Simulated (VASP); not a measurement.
```
CELL_PARAMETERS angstrom
      2.94780     0.00000     0.00000
      0.00000     2.94780     0.00000
      0.00000     0.00000     2.94780
ATOMIC_POSITIONS crystal
  Al 0.50000 0.50000 0.50000
  Ni 0.00000 0.00000 0.00000
```

The base run (VASP): PBE GGA, plane waves, VASP's PBE PAW potentials (set 64). Settings: 400 eV cut-off, 11×11×11 Γ-centred mesh, first-order Methfessel-Paxton smearing of 0.10 eV, potentials Al Ni.

The base run took about 20 core-seconds. Costs are core time on shared hosts, one run each; read them as rough ratios.

Pressures at a finite cut-off, here 400 eV, hold a Pulay part, which wasn't tested here.

```csv
setting,cost over the base run,electronic steps,pressure (GPa)
GGA = 91,within a factor of 2,13,-7.94
GGA = RP,within a factor of 2,13,-4.59
base run,reference,13,-7.95
GGA = AM,within a factor of 2,12,-12.62
IVDW = 12,within a factor of 2,13,-13.22
"AGGAC = 0.0, GGA = BO, LUSE_VDW = .TRUE., PARAM1 = 0.1833333333, PARAM2 = 0.22",within a factor of 2,13,-8.70
"GGA removed, LMIXTAU = .TRUE., METAGGA = TPSS",___,___,___
```

Task: Complete the blanks.

Result: 
- GGA removed, LMIXTAU = .TRUE., METAGGA = TPSS, cost over the base run: about 6 times
- GGA removed, LMIXTAU = .TRUE., METAGGA = TPSS, electronic steps: 20
- GGA removed, LMIXTAU = .TRUE., METAGGA = TPSS, pressure (GPa): -11.60

Left out are runs that failed, have no time on record or changed the cell.

The compound is NiAl in the CsCl type structure. The cell was not relaxed at this level.
